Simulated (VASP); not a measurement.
OSZICAR of a VASP run on Ge:

### OSZICAR
```
       N       E                     dE             d eps       ncg     rms          rms(c)
DAV:   1     0.158775058999E+03    0.15878E+03   -0.15424E+04   806   0.103E+03
DAV:   2    -0.389962750362E+02   -0.19777E+03   -0.18931E+03  1007   0.163E+02
DAV:   3    -0.527062433212E+02   -0.13710E+02   -0.13460E+02  1013   0.445E+01
DAV:   4    -0.530339347660E+02   -0.32769E+00   -0.31981E+00  1008   0.660E+00
DAV:   5    -0.530397796011E+02   -0.58448E-02   -0.58253E-02   984   0.788E-01    0.760E+00
DAV:   6    -0.526439240922E+02    0.39586E+00   -0.20143E-01   974   0.185E+00    0.467E+00
DAV:   7    -0.524667598486E+02    0.17716E+00   -0.43014E-01   953   0.292E+00    0.386E-01
DAV:   8    -0.524698297030E+02   -0.30699E-02   -0.31904E-02   989   0.105E+00    0.240E-01
DAV:   9    -0.524733677654E+02   -0.35381E-02   -0.10957E-02   926   0.433E-01    0.576E-02
DAV:  10    -0.524737170254E+02   -0.34926E-03   -0.47691E-04   999   0.133E-01    0.342E-02
DAV:  11    -0.524738438296E+02   -0.12680E-03   -0.30557E-04   919   0.817E-02    0.865E-03
DAV:  12    -0.524738541270E+02   -0.10297E-04   -0.23447E-05   644   0.237E-02    0.494E-03
DAV:  13    -0.524738556111E+02   -0.14841E-05   -0.32655E-06   543   0.828E-03
   1 F= -.52473856E+02 E0= -.52472874E+02  d E =-.196294E-02
```

Q: Which electronic solver shows in the log?

A: It is blocked Davidson (ALGO = Normal, or the opening steps of other solvers). The INCAR had ALGO = Normal.

Q: Can the final energy be trusted as converged?

A: The run converged. It stopped with EDIFF = 1E-5, NELM = 100 (PBE GGA, plane waves, VASP's PBE PAW potentials (set 64)).

The cell is a 12-atom supercell of Ge (diamond) with its (111) planes slid along <112> and the atoms not relaxed, so the energy is that of a faulted crystal, not of perfect Ge.
